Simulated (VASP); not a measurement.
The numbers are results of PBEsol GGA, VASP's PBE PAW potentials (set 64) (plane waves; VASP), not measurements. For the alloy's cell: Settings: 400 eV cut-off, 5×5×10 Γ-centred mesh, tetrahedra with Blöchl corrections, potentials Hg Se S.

| end member | E (eV/atom) | V (Å³/atom) | gap (eV) |
|---|---|---|---|
| HgS (zinc blende) | -2.6392 | 25.52 | 0.00 |
| HgSe (zinc blende) | -2.4052 | 28.98 | 0.00 |

An ordered cell with a fraction 0.25 of the second end member relaxes to

```xyz
8
Lattice="-0.0046 5.9494 5.9472 5.9494 -0.0046 5.9472 2.9724 2.9724 0.0000" Properties=species:S:1:pos:R:3 pbc="T T T"
Hg     5.9448     5.9448    11.8129
Hg     5.9842     8.8778     8.9575
Hg     8.8778     5.9842     8.9575
Hg     5.9448     5.9448     5.9518
Se     1.4862     1.4862     1.4984
S      4.4515     1.4932     4.4604
S      1.4932     4.4515     4.4604
S      4.4586     4.4586     7.4260
```

Unless said otherwise, spin-orbit coupling is left out, though it shifts the bands of the heavy elements here.

**Question.** Estimate the mixing energy, the deviation from a linear volume and the gap.

**Answer.** Its energy is -2.5755 eV/atom, so the mixing energy is 5 meV/atom. The volume of 26.31 Å³/atom lies -0.3 % from the linear mean. The cell is without a gap at this level.
